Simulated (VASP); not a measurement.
OSZICAR of a VASP run on Yb (fcc):

File OSZICAR:
```
       N       E                     dE             d eps       ncg     rms          rms(c)
DAV:   1     0.397507747709E+02    0.39751E+02   -0.45903E+03   480   0.904E+02
DAV:   2     0.354198378435E+02   -0.43309E+01   -0.42795E+01   536   0.521E+01
DAV:   3     0.353875561694E+02   -0.32282E-01   -0.32281E-01   736   0.515E+00
DAV:   4     0.353874930846E+02   -0.63085E-04   -0.63085E-04   592   0.181E-01
DAV:   5     0.353874929166E+02   -0.16795E-06   -0.16775E-06   632   0.771E-03    0.845E+00
DAV:   6     0.342142235764E+02   -0.11733E+01   -0.68042E-01   464   0.538E+00    0.505E+00
DAV:   7     0.342511442772E+02    0.36921E-01   -0.23503E-01   464   0.666E+00    0.370E-01
DAV:   8     0.342142164179E+02   -0.36928E-01   -0.27910E-01   464   0.599E+00    0.213E-01
DAV:   9     0.342112817203E+02   -0.29347E-02   -0.42274E-03   528   0.671E-01    0.105E-01
DAV:  10     0.342123802886E+02    0.10986E-02   -0.31455E-03   480   0.343E-01    0.419E-02
DAV:  11     0.342107782987E+02   -0.16020E-02   -0.15666E-03   496   0.296E-01    0.103E-01
DAV:  12     0.342095927081E+02   -0.11856E-02   -0.52775E-04   464   0.174E-01    0.760E-03
DAV:  13     0.342095431843E+02   -0.49524E-04   -0.18469E-05   576   0.307E-02    0.428E-03
DAV:  14     0.342095486457E+02    0.54614E-05   -0.56000E-06   536   0.251E-02    0.513E-03
DAV:  15     0.342095206395E+02   -0.28006E-04   -0.94920E-06   464   0.187E-02    0.126E-03
DAV:  16     0.342095205111E+02   -0.12836E-06   -0.16815E-07   232   0.291E-03
   1 F= 0.34209521E+02 E0= 0.34209824E+02  d E =0.342095E+02
```

Problem. Which electronic solver shows in the log?

Solution. It is blocked Davidson (ALGO = Normal, or the opening steps of other solvers). The INCAR had ALGO = Normal.

Problem. Can the final energy be trusted as converged?

Solution. The run converged. It stopped with EDIFF = 1E-6, NELM = 100, NSW = 60 and EDIFFG = -0.01 after 1 ionic step (revTPSS meta-GGA, plane waves, VASP's PBE PAW potentials (set 64)). The 4f electrons are frozen in the core of the lanthanide potential, so the 4f levels are missing from the bands. In divalent Yb this shell is full and carries no moment.

The compound is Yb in the fcc structure. It was relaxed first, which changed the volume by -9 %. The start is the result of an earlier pass.
